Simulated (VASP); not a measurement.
Computed with LDA (Ceperley-Alder, Perdew-Zunger), VASP's LDA PAW potentials (set 64) (plane waves; VASP 6.6.1).

A VASP calculation is set up with these files.

INCAR:
```
LREAL=.FALSE.   ! projection in real space or not
LASPH=.TRUE.   ! aspherical one-centre terms
LCHARG=.FALSE.
SIGMA=0.05   ! width (eV)
SYSTEM=CaF2
EDIFF=1E-6   ! SCF stop (eV)
ALGO=Normal   ! blocked Davidson
EDIFFG=-0.02   ! ionic stop
ISMEAR=0   ! Gaussian
PREC=Accurate
ISIF=3   ! ions, shape and volume
ENCUT=620
PSTRESS=300   ! kbar
LWAVE=.FALSE.
NSW=40   ! most ionic steps
IBRION=2   ! conjugate gradients
NELM=100
```

**KPOINTS**
```
Regular mesh
0
G
 8 8 8
```

### POSCAR
```
CaF2
1
    0.0000000000     2.5036919943     2.5036919943
    2.5036919943    -0.0000000000     2.5036919943
    2.5036919943     2.5036919943     0.0000000000
Ca F
1 2
Direct
  0.0000000000   0.0000000000   0.0000000000
  0.2500000000   0.2500000000   0.2500000000
  0.7500000000   0.7500000000   0.7500000000
```

POTCAR, in this order: Ca_sv F (LDA.64 set). Program: vasp_std.

Question: Estimate the energy per atom (σ→0), band gap (on the k-mesh).

Answer: 
```yaml
energy per atom (σ→0): -6.159 eV/atom
band gap (on the k-mesh): 8.50 eV
```

**OSZICAR**
```
...
DAV:   6    -0.185512601550E+02    0.12928E+01   -0.60013E+00   928   0.196E+01    0.294E+00
DAV:   7    -0.184995702149E+02    0.51690E-01   -0.20052E-01  1168   0.425E+00    0.160E+00
DAV:   8    -0.184760857362E+02    0.23484E-01   -0.32870E-02  1256   0.232E+00    0.188E-01
DAV:   9    -0.184761410233E+02   -0.55287E-04   -0.45486E-03  1320   0.675E-01    0.101E-01
DAV:  10    -0.184762067007E+02   -0.65677E-04   -0.33788E-04  1280   0.197E-01    0.428E-02
DAV:  11    -0.184762083045E+02   -0.16038E-05   -0.84353E-05   976   0.101E-01    0.918E-03
DAV:  12    -0.184762080608E+02    0.24372E-06   -0.80026E-06  1520   0.291E-02
   1 F= -.12598833E+02 E0= -.12598833E+02  d E =-.125988E+02
```

The compound is CaF2 in the fluorite structure. It was relaxed first under an external pressure of 30 GPa, held in this structure, though real CaF2 turns to the cotunnite structure well below that pressure. F and E0 in the last line of OSZICAR include the pressure–volume term; the energy per atom doesn't.
